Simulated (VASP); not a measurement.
Here is the system:

```xyz
3
Lattice="1.9021 -3.2945 0.0000 1.9021 3.2945 0.0000 0.0000 0.0000 6.6444" Properties=species:S:1:pos:R:3 pbc="T T T"
Zr     0.0000     0.0000     0.0000
Se     1.8521     1.0982     1.5802
Se     1.9021    -1.0982     5.0642
```

All values below come from PBE GGA, VASP's PBE PAW potentials (set 64) (plane waves; VASP). Run with 480 eV cut-off, 6×6×4 Γ-centred mesh, Gaussian smearing of 0.050 eV, potentials Zr_sv Se.

Without a dispersion term in the relaxation, distances and binding between the weakly bound layers, chains or molecules are unreliable, and so is what depends on them.

Question: Estimate the energy per atom (σ→0), largest force.

Answer: 
The energy per atom (σ→0) is -6.527 eV/atom and the largest force is 0.158 eV/Å.

The absolute energy has meaning only against runs of the same code, potentials and settings.

The compound is ZrSe2 in the 1T layered structure. This cell was strained or had an atom moved on purpose.
